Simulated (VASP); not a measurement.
A 63-atom supercell of MgO (rock salt) holds F on the O site with a neighbouring Mg vacancy in charge state +1. It is relaxed twice, once without spin polarisation (0 μB, spins paired, with the holes smeared over several partly filled levels) and once spin-polarised with the total moment held at 2 μB. Calculation: PBE GGA, VASP's PBE PAW potentials (set 64) (plane waves; VASP). Numerical set-up: PREC = Normal, LREAL = Auto, ISYM = 0, NELECT = 254.0, EDIFF = 1E-5, 400 eV cut-off, 1×1×1 Γ-centred mesh, Gaussian smearing of 0.050 eV, potentials Mg O F.

The cell is charged, with a uniform compensating background. The supercell is sampled at Γ alone, which is coarse: total energies, pressure and levels can be off, energies of defects by several tenths of an eV.

Task: Which spin state lies lower, and by how much?

Result: The state with 2 μB lies lower, by 0.05 eV. That is within the error of the method, and the smearing's entropy terms (0.04 and 0.08 eV) are of the same size, so the order isn't settled. An open-shell singlet, with the two holes' spins opposed, was not tried.

The cell is a supercell with a defect, built from MgO (rock salt).
